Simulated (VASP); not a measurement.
A convergence study with VASP on Na₂O (antifluorite): one setting is varied, all else stays as given below, so the limit is that of these other settings. Each run relaxes cell and ions from the cell shown. The basis is that of the starting cell, so low cut-offs carry a Pulay error.

```xyz
3
Lattice="0.0000 2.7750 2.7750 2.7750 0.0000 2.7750 2.7750 2.7750 0.0000" Properties=species:S:1:pos:R:3 pbc="T T T"
Na     1.3875     1.3875     1.3875
Na     4.1625     4.1625     4.1625
O      0.0000     0.0000     0.0000
```

Method: PBE GGA, VASP's PBE PAW potentials (set 64) (plane waves; VASP). The tightest run used: 800 eV cut-off, 6×6×6 Γ-centred mesh, Gaussian smearing of 0.050 eV, potentials Na_pv O.

Gaps are read on the run's mesh, which can miss a band edge.

### Question
The settings run are ENCUT = 250; ENCUT = 300; ENCUT = 350; ENCUT = 400; ENCUT = 450; ENCUT = 500; ENCUT = 550; ENCUT = 600; ENCUT = 650; ENCUT = 700; ENCUT = 750; ENCUT = 800. From which on does the relaxed volume stay within 0.1 Å³/atom of the tightest run?

### Answer
From ENCUT = 500 on: it is off by 0.030 there and by no more than 0.1 in any finer run, while ENCUT = 450 is off by 0.224.
```
setting      relaxed volume (Å³/atom)  E (eV/atom)  gap on the mesh (eV)  plane waves  difference judged (Å³/atom)
-----------  ------------------------  -----------  --------------------  -----------  ---------------------------
ENCUT = 250                    11.009      -4.2953                 3.091          392                        3.569
ENCUT = 300                    12.268      -3.8984                 2.606          531                        2.310
ENCUT = 350                    13.224      -3.7760                 2.269          650                        1.354
ENCUT = 400                    13.932      -3.7489                 2.060          791                        0.645
ENCUT = 450                    14.353      -3.7425                 1.944          941                        0.224
ENCUT = 500                    14.547      -3.7419                 1.893         1106                        0.030
ENCUT = 550                    14.584      -3.7421                 1.884         1272                        0.007
ENCUT = 600                    14.561      -3.7425                 1.890         1458                        0.016
ENCUT = 650                    14.543      -3.7428                 1.895         1639                        0.035
ENCUT = 700                    14.545      -3.7432                 1.896         1820                        0.033
ENCUT = 750                    14.560      -3.7435                 1.892         2012                        0.018
ENCUT = 800                    14.577      -3.7437                 1.888         2210                        0.000
```

Left out are rungs that failed or repeat a setting and relaxations that didn't move; long series are thinned to 24 rows.

The compound is Na2O in the antifluorite structure.
